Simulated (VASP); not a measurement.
A convergence study with VASP on Os (hcp): a few settings are varied, all else stays as given below, so the limit is that of these other settings.

```
CELL_PARAMETERS angstrom
      1.36500    -2.36425     0.00000
      1.36500     2.36425     0.00000
      0.00000     0.00000     4.32000
ATOMIC_POSITIONS crystal
  Os 0.33333 0.66667 0.25000
  Os 0.66667 0.33333 0.75000
```

Computed with PBE GGA, VASP's PBE PAW potentials (set 64) (plane waves; VASP). The last row used: 550 eV cut-off, 23×23×14 Γ-centred mesh, second-order Methfessel-Paxton smearing of 0.40 eV, potentials Os.

```csv
setting,E (eV/atom),pressure (GPa),irreducible k-points
"ISMEAR = -1, SIGMA = 0.01, 8×8×5 mesh",-11.2687,9.53,30
"ISMEAR = -1, SIGMA = 0.1, 8×8×5 mesh",-11.2702,9.61,30
"ISMEAR = 0, SIGMA = 0.01, 8×8×5 mesh",-11.2686,9.53,30
"ISMEAR = 0, SIGMA = 0.1, 8×8×5 mesh",-11.2693,9.54,30
"ISMEAR = 1, SIGMA = 0.01, 8×8×5 mesh",-11.2686,9.53,30
"ISMEAR = 1, SIGMA = 0.2, 8×8×5 mesh",-11.2687,9.52,30
"ISMEAR = 2, SIGMA = 0.05, 8×8×5 mesh",…,9.53,30
"ISMEAR = 2, SIGMA = 0.2, 8×8×5 mesh",-11.2686,9.52,30
"ISMEAR = -1, SIGMA = 0.01, 17×17×10 mesh",-11.2378,10.00,198
"ISMEAR = -1, SIGMA = 0.2, 17×17×10 mesh",-11.2384,10.74,198
"ISMEAR = 0, SIGMA = 0.01, 17×17×10 mesh",-11.2378,10.00,198
"ISMEAR = 0, SIGMA = 0.2, 17×17×10 mesh",-11.2382,10.12,198
"ISMEAR = 1, SIGMA = 0.01, 17×17×10 mesh",-11.2378,10.00,198
"ISMEAR = 1, SIGMA = 0.4, 17×17×10 mesh",-11.2384,10.02,198
"ISMEAR = 2, SIGMA = 0.05, 17×17×10 mesh",-11.2378,10.00,198
"ISMEAR = 2, SIGMA = 0.4, 17×17×10 mesh",-11.2381,10.03,198
"ISMEAR = -1, SIGMA = 0.05, 23×23×14 mesh",-11.2404,10.01,448
"ISMEAR = -1, SIGMA = 0.2, 23×23×14 mesh",-11.2390,10.72,448
"ISMEAR = 0, SIGMA = 0.05, 23×23×14 mesh",-11.2405,9.97,448
"ISMEAR = 0, SIGMA = 0.2, 23×23×14 mesh",-11.2402,10.08,448
"ISMEAR = 1, SIGMA = 0.05, 23×23×14 mesh",-11.2405,9.96,448
"ISMEAR = 1, SIGMA = 0.4, 23×23×14 mesh",-11.2399,9.97,448
"ISMEAR = 2, SIGMA = 0.1, 23×23×14 mesh",-11.2405,9.96,448
"ISMEAR = 2, SIGMA = 0.4, 23×23×14 mesh",-11.2400,9.97,448
```

Q: Complete the blanks.

A: 
- ISMEAR = 2, SIGMA = 0.05, 8×8×5 mesh, E (eV/atom): -11.2688

VASP warned of too few bands at ISMEAR = -1, SIGMA = 0.2, 17×17×10 mesh; ISMEAR = -1, SIGMA = 0.2, 23×23×14 mesh.

Left out are rungs that failed or repeat a setting and relaxations that didn't move; long series are thinned to 24 rows.

The compound is Os in the hcp structure. The cell was not relaxed at this level.
